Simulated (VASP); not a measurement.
# Na3Ga (Fm-3m) in VASP: single point with r2SCAN

Aim: the single point of Na3Ga with r2SCAN.

All numbers are computed with VASP 6.6.1; they aren't measurements. Logs are shortened: lines on timing, memory, paths and dates and some standing lists are left out, and cuts for length are marked.

### 1 The cell of the first run

It takes space group Fm-3m (No. 225, cubic). Conventional cell: a = 6.822 Å, b = 6.822 Å, c = 6.822 Å, α = 90.00°, β = 90.00°, γ = 90.00°. Within 3.9 Å of Ga (site symmetry m-3m) lie 14 Na at 2.95 to 3.41 Å. Na (site symmetry m-3m) has 8 Na at 2.95 Å and 6 Ga at 3.41 Å within 3.9 Å. Na (site symmetry -43m) has 4 Ga at 2.95 Å and 10 Na at 2.95 to 3.41 Å within 3.9 Å.

### 2 Single point, r2SCAN

Input file POSCAR:

```
Na3Ga
1.0
    0.0000000000      3.4112100000      3.4112100000
    3.4112100000      0.0000000000      3.4112100000
    3.4112100000      3.4112100000      0.0000000000
Ga Na
1 3
Direct
    0.0000000000      0.0000000000      0.0000000000
    0.5000000000      0.5000000000      0.5000000000
    0.2500000000      0.2500000000      0.2500000000
    0.7500000000      0.7500000000      0.7500000000
```

Input file INCAR.step1:

```
SYSTEM = Na3Ga
ALGO = Normal ; EDIFF = 1E-5
ENCUT = 550 ; GGA = PE
GGA_COMPAT = .False. ; ISMEAR = 0
LASPH = .True. ; LCHARG = .False.
LREAL = .False. ; LWAVE = .True.
NBANDS = 25 ; NELM = 120
PREC = Accurate ; SIGMA = 0.0278
```

Input file INCAR.step2:

```
SYSTEM = Na3Ga
ALGO = Normal ; EDIFF = 1E-6
ENCUT = 550 ; GGA_COMPAT = .False.
ISIF = 2 ; ISMEAR = 0
ISTART = 1 ; LASPH = .True.
LCHARG = .False. ; LMIXTAU = .True.
LREAL = .False. ; LWAVE = .False.
METAGGA = R2SCAN ; NBANDS = 25
NELM = 120 ; PREC = Accurate
SIGMA = 0.0278
```

Input file KPOINTS:

```
k-points
0
Gamma
  9 9 9
  0 0 0
```

Potentials or basis: VASP PAW PBE potentials, release 64 (Ga_d, Na_pv).

On the command line:

```bash
$ cat potpaw_PBE.64/Ga_d/POTCAR potpaw_PBE.64/Na_pv/POTCAR > POTCAR
$ cp INCAR.step1 INCAR
$ mpirun -np 1 vasp_std > vasp.out
$ cp INCAR.step2 INCAR
$ mpirun -np 1 vasp_std > vasp.out
```

OUTCAR:

```text
SYSTEM = Na3Ga
   EDIFF = 1E-6
   ENCUT = 550
   ISIF = 2
   ISMEAR = 0
   ISTART = 1
   LASPH = .True.
   LREAL = .False.
   METAGGA = R2SCAN
   NELM = 120
   PREC = Accurate

 ion  position               nearest neighbor table
   1  0.000  0.000  0.000-
   2  0.500  0.500  0.500-
   3  0.250  0.250  0.250-
   4  0.750  0.750  0.750-

  LATTYP: Found a face centered cubic cell.
 ALAT       =     6.8224200000

  Lattice vectors:

 A1 = (   0.0000000000,   3.4112100000,   3.4112100000)
 A2 = (   3.4112100000,   0.0000000000,   3.4112100000)
 A3 = (   3.4112100000,   3.4112100000,   0.0000000000)

Analysis of symmetry for initial positions (statically):
=====================================================================
 Subroutine PRICEL returns:
 Original cell was already a primitive cell.

 Routine SETGRP: Setting up the symmetry group for a
 face centered cubic supercell.

 Subroutine GETGRP returns: Found 48 space group operations
 (whereof 48 operations were pure point group operations)
 out of a pool of 48 trial point group operations.

The static configuration has the point symmetry O_h .

Analysis of symmetry for dynamics (positions and initial velocities):
=====================================================================
 Subroutine PRICEL returns:
 Original cell was already a primitive cell.

 Routine SETGRP: Setting up the symmetry group for a
 face centered cubic supercell.

 Subroutine GETGRP returns: Found 48 space group operations
 (whereof 48 operations were pure point group operations)
 out of a pool of 48 trial point group operations.

The dynamic configuration has the point symmetry O_h .

 Subroutine INISYM returns: Found 48 space group operations
 (whereof 48 operations are pure point group operations),
 and found     1 'primitive' translations

----------------------------------------------------------------------------------------

                                     Primitive cell

  volume of cell :      79.3881

  direct lattice vectors                    reciprocal lattice vectors
     0.000000000  3.411210000  3.411210000    -0.146575555  0.146575555  0.146575555
     3.411210000  0.000000000  3.411210000     0.146575555 -0.146575555  0.146575555
     3.411210000  3.411210000  0.000000000     0.146575555  0.146575555 -0.146575555

  length of vectors
     4.824179446  4.824179446  4.824179446     0.253876309  0.253876309  0.253876309

  position of ions in fractional coordinates (direct lattice)
     0.000000000  0.000000000  0.000000000
     0.500000000  0.500000000  0.500000000
     0.250000000  0.250000000  0.250000000
     0.750000000  0.750000000  0.750000000

  ion indices of the primitive-cell ions
   primitive index   ion index
                 1           1
                 2           2
                 3           3
                 4           4

----------------------------------------------------------------------------------------

 KPOINTS: k-points

Automatic generation of k-mesh.
 Grid dimensions read from file:
 generate k-points for:    9    9    9

 Generating k-lattice:

  Cartesian coordinates                     Fractional coordinates (reciprocal lattice)
    -0.016286173  0.016286173  0.016286173     0.111111111  0.000000000  0.000000000
     0.016286173 -0.016286173  0.016286173     0.000000000  0.111111111  0.000000000
     0.016286173  0.016286173 -0.016286173     0.000000000  0.000000000  0.111111111

  Length of vectors
     0.028208479  0.028208479  0.028208479

  Shift w.r.t. Gamma in fractional coordinates (k-lattice)
     0.000000000  0.000000000  0.000000000

 Subroutine IBZKPT returns following result:
 ===========================================

 Found     35 irreducible k-points:

 Following reciprocal coordinates:
            Coordinates               Weight
  0.000000  0.000000  0.000000      1.000000
  0.111111  0.000000  0.000000      8.000000
  0.222222  0.000000  0.000000      8.000000
  0.333333  0.000000  0.000000      8.000000
  0.444444  0.000000  0.000000      8.000000
  0.111111  0.111111  0.000000      6.000000
[... 16 lines left out ...]
 -0.333333  0.333333  0.000000     12.000000
  0.444444  0.444444  0.000000      6.000000
 [... further k-points ...]
   k-points           NKPTS =     35   k-points in BZ     NKDIM =     35   number of bands    NBANDS=     25
   number of dos      NEDOS =    301   number of ions     NIONS =      4
   total plane-waves  NPLWV =  64000
   dimension x,y,z NGX =    40 NGY =   40 NGZ =   40
   dimension x,y,z NGXF=    80 NGYF=   80 NGZF=   80
   ions per type =               1   3
   NGX,Y,Z   is equivalent  to a cutoff of  13.78, 13.78, 13.78 a.u.
   NGXF,Y,Z  is equivalent  to a cutoff of  27.57, 27.57, 27.57 a.u.
 SYSTEM =  Na3Ga
   PREC   = accura    normal or accurate (medium, high low for compatibility)
   ISTART =      1    job   : 0-new  1-cont  2-samecut
   ICHARG =      0    charge: 1-file 2-atom 10-const
   ISPIN  =      1    spin polarized calculation?
   LNONCOLLINEAR =      F non collinear calculations
   LSORBIT =      F    spin-orbit coupling
   LASPH  =      T    aspherical Exc in radial PAW
   ENCUT  =  550.0 eV  40.42 Ry    6.36 a.u.   9.22  9.22  9.22*2*pi/ulx,y,z
   NELM   =    120;   NELMIN=  2; NELMDL=  0     # of ELM steps
   EDIFF  = 0.1E-05   stopping-criterion for ELM
   LREAL  =      F    real-space projection
   EDIFFG = 0.1E-04   stopping-criterion for IOM
   NSW    =      0    number of steps for IOM
   IBRION =     -1    ionic relax: 0-MD 1-quasi-New 2-CG
   NFREE  =      0    steps in history (QN), initial steepest desc. (CG)
   ISIF   =      2    stress and relaxation
   ISYM   =      2    0-nonsym 1-usesym 2-fastsym
   POTIM  = 0.5000    time-step for ionic-motion
   TEBEG  =    0.0;   TEEND  =   0.0 temperature during run
   PSTRESS=    0.0 pullay stress
   NELECT =      34.0000    total number of electrons
   NUPDOWN=      -1.0000    fix difference up-down
   EMIN   =  10.00;   EMAX   =-10.00  energy-range for DOS
   EFERMI =   0.00;   METHOD = LEGACY
   ISMEAR =     0;   SIGMA  =   0.03  broadening in eV -4-tet -1-fermi 0-gaus
   EFERMI_NEDOS =   21; number of points for ismear=-14 and -15
   IALGO  =     38    algorithm
   IMIX   =      4    mixing-type and parameters
     AMIX     =   0.40;   BMIX     =  1.00
     AMIX_MAG =   1.60;   BMIX_MAG =  1.00
  volume/ion in A,a.u.               =      19.85       133.93
  Fermi-wavevector in a.u.,A,eV,Ry     =   1.234002  2.331926 20.718435  1.522762
  Thomas-Fermi vector in A             =   2.368710
   LORBIT       =      0    0 simple, 1 ext, 2 COOP (PROOUT), +10 PAW based schemes
   METAGGA = R2SCAN    functional components
   LHFCALC =     F    Hartree Fock is set to
   AEXX    =    0.0000 exact exchange contribution
   IVDW    =     0    specifies the selected vdW correction
   LEPSILON=     F    determine dielectric tensor
   LRPA    =     F    only Hartree local field effects (RPA)
 non-spin polarized calculation
 Gauss-broadening in eV      SIGMA  =   0.03
  energy-cutoff  :      550.00
  volume of cell :       79.39
 maximum number of plane-waves:      2357
 NGX is ok and might be reduce to    40
   NGX = 19   NGY = 19   NGZ = 19

 number of electron      33.9999977 magnetization

 Free energy of the ion-electron system (eV)
  ---------------------------------------------------
  ext. energy  EPLUGINS =         0.00000000
  ---------------------------------------------------
  free energy    TOTEN  =       -21.43706752 eV

  energy without entropy =      -21.43697217  energy(sigma->0) =      -21.43701985

 E-fermi :   2.8941     XC(G=0):  -9.6174

 val. band max:        2.8528544620   @ k =   0.3333   0.3333   0.0000
 cond. band min:       2.9372766362   @ k =   0.3333   0.2222   0.1111
 fundamental gap:      0.0844221742
 Fermi energy:         2.8940601981

 k-point     1 :       0.0000    0.0000    0.0000
  band No.  band energies     occupation
      1     -22.9954      2.00000
      2     -22.9954      2.00000
      3     -22.9954      2.00000
      4     -22.3568      2.00000
      5     -22.3568      2.00000
      6     -22.3568      2.00000
[... 17 lines left out ...]
     24       9.1081      0.00000
     25      10.6027      0.00000

 k-point     2 :       0.1111    0.0000    0.0000
  band No.  band energies     occupation
      1     -22.9958      2.00000
      2     -22.9958      2.00000
      3     -22.9958      2.00000
      4     -22.3553      2.00000
      5     -22.3553      2.00000
      6     -22.3546      2.00000
[... 17 lines left out ...]
     24       8.6319      0.00000
     25      10.4202      0.00000

 k-point     3 :       0.2222    0.0000    0.0000
  band No.  band energies     occupation
      1     -22.9968      2.00000
      2     -22.9968      2.00000
      3     -22.9968      2.00000
      4     -22.3510      2.00000
      5     -22.3510      2.00000
      6     -22.3489      2.00000
[... 17 lines left out ...]
     24       9.1064      0.00000
     25      10.0686      0.00000

 k-point     4 :       0.3333    0.0000    0.0000
  band No.  band energies     occupation
      1     -22.9980      2.00000
      2     -22.9980      2.00000
      3     -22.9979      2.00000
      4     -22.3447      2.00000
      5     -22.3447      2.00000
      6     -22.3428      2.00000
[... 17 lines left out ...]
     24       9.7741      0.00000
     25      11.0331      0.00000
[... 477 lines left out ...]
 k-point    22 :      -0.4444    0.3333    0.0000
  band No.  band energies     occupation
      1     -23.0022      2.00000
      2     -23.0022      2.00000
      3     -22.9951      2.00000
      4     -22.3677      2.00000
      5     -22.3500      2.00000
      6     -22.3467      2.00000
[... 17 lines left out ...]
     24      11.7238      0.00000
     25      13.2479      0.00000

 k-point    23 :      -0.3333    0.3333    0.0000
  band No.  band energies     occupation
      1     -23.0011      2.00000
      2     -23.0011      2.00000
      3     -22.9968      2.00000
      4     -22.3649      2.00000
      5     -22.3482      2.00000
      6     -22.3412      2.00000
[... 17 lines left out ...]
     24      10.5523      0.00000
     25      12.9594      0.00000

 k-point    24 :       0.4444    0.4444    0.0000
  band No.  band energies     occupation
      1     -23.0033      2.00000
      2     -23.0033      2.00000
      3     -22.9930      2.00000
      4     -22.3716      2.00000
      5     -22.3514      2.00000
      6     -22.3514      2.00000
[... 17 lines left out ...]
     24      12.6045      0.00000
     25      13.2379      0.00000

 [... further k-points ...]

------------------------ aborting loop because EDIFF is reached ----------------------------------------

  FORCE on cell =-STRESS in cart. coord.  units (eV):
  Direction    XX          YY          ZZ          XY          YZ          ZX
  --------------------------------------------------------------------------------------
  -------------------------------------------------------------------------------------
  Total        4.2538398      4.2538398      4.2538398     -0.0000000     -0.0000000     -0.0000000
  in kB       85.8492194     85.8492194     85.8492194     -0.0000000     -0.0000000     -0.0000000
  external PRESSURE =      85.8492194 kB  Pullay stress =       0.0000000 kB

 VOLUME and BASIS-vectors are now :
 -----------------------------------------------------------------------------
  energy-cutoff  :      550.00
  volume of cell :       79.39
      direct lattice vectors                 reciprocal lattice vectors
     0.000000000  3.411210000  3.411210000    -0.146575555  0.146575555  0.146575555
     3.411210000  0.000000000  3.411210000     0.146575555 -0.146575555  0.146575555
     3.411210000  3.411210000  0.000000000     0.146575555  0.146575555 -0.146575555

 POSITION                                       TOTAL-FORCE (eV/Angst)
 -----------------------------------------------------------------------------------
      0.00000      0.00000      0.00000        -0.000000      0.000000     -0.000000
      3.41121      3.41121      3.41121        -0.000000      0.000000     -0.000000
      1.70561      1.70561      1.70561        -0.000000     -0.000000     -0.000000
      5.11681      5.11681      5.11681         0.000000      0.000000      0.000000
 -----------------------------------------------------------------------------------
    total drift:                               -0.000000      0.000000      0.000000

  FREE ENERGIE OF THE ION-ELECTRON SYSTEM (eV)
  ---------------------------------------------------
  free  energy   TOTEN  =       -21.4370675190 eV

  energy  without entropy=      -21.4369721716  energy(sigma->0) =      -21.43701985
```

Wall time 6.4 min (1 thread of AMD EPYC 7R43 (Zen 3), shared host); peak memory 0.25 GiB.

What came out:

```
Free energy            : -21.4371 eV
Pressure               : 8.6 GPa
Band gap on the k mesh : zero (bands 17 and 18 overlap by 2.10 eV)
```

Caveat: the cell stands under pressure; the PAW data sets were made with another functional, which shifts forces and pressure a little.
